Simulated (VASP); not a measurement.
OSZICAR of a VASP run on PbTe (space group Fm-3m):

File OSZICAR:
```
       N       E                     dE             d eps       ncg     rms          rms(c)
DAV:   1     0.674265892021E+02    0.67427E+02   -0.56097E+03   192   0.544E+02
DAV:   2    -0.589704858606E+01   -0.73324E+02   -0.71285E+02   198   0.197E+02
DAV:   3    -0.819838916908E+01   -0.23013E+01   -0.22986E+01   198   0.384E+01
DAV:   4    -0.821884696320E+01   -0.20458E-01   -0.20457E-01   198   0.404E+00
DAV:   5    -0.821921152191E+01   -0.36456E-03   -0.36456E-03   210   0.473E-01    0.379E+00
DAV:   6    -0.803970617376E+01    0.17951E+00   -0.46860E-01   180   0.580E+00    0.232E+00
DAV:   7    -0.803401450115E+01    0.56917E-02   -0.10514E-01   192   0.244E+00    0.106E+00
DAV:   8    -0.803433217452E+01   -0.31767E-03   -0.75927E-03   180   0.609E-01    0.154E-01
DAV:   9    -0.803426412375E+01    0.68051E-04   -0.76612E-04   198   0.183E-01    0.302E-02
DAV:  10    -0.803426623559E+01   -0.21118E-05   -0.60265E-05   192   0.814E-02    0.148E-02
DAV:  11    -0.803426781672E+01   -0.15811E-05   -0.29747E-06   198   0.172E-02    0.626E-03
DAV:  12    -0.803426800101E+01   -0.18429E-06   -0.21348E-07   102   0.400E-03
   1 F= -.80342680E+01 E0= -.80342680E+01  d E =-.186477E-12
```

**Question.** Which electronic solver shows in the log?

**Answer.** It is blocked Davidson (ALGO = Normal, or the opening steps of other solvers). The INCAR had ALGO = Normal.

**Question.** Can the final energy be trusted as converged?

**Answer.** Only as far as self-consistency goes, which was reached. The plane-wave cutoff of 180 eV is too low for a converged total energy (the base run has 300 eV), and the log can't show that. The run stopped with EDIFF = 1E-6, NELM = 100 (LDA (Ceperley-Alder, Perdew-Zunger), plane waves, VASP's LDA PAW potentials (set 64)).

The structure is a typed PbTe crystal. The cell was not relaxed at this level. The k-mesh is coarse (spacing up to 0.55 per Å, 2π included), so the numbers may not be converged in it. The run is one of a series of settings (ENCUT = 180, GGA removed, KPOINTS 3×3×3 Γ-centred mesh shifted by (0.5, 0.5, 0.5), POTCAR Te Pb_d (LDA.64 set) against the base run), some of them coarse on purpose.
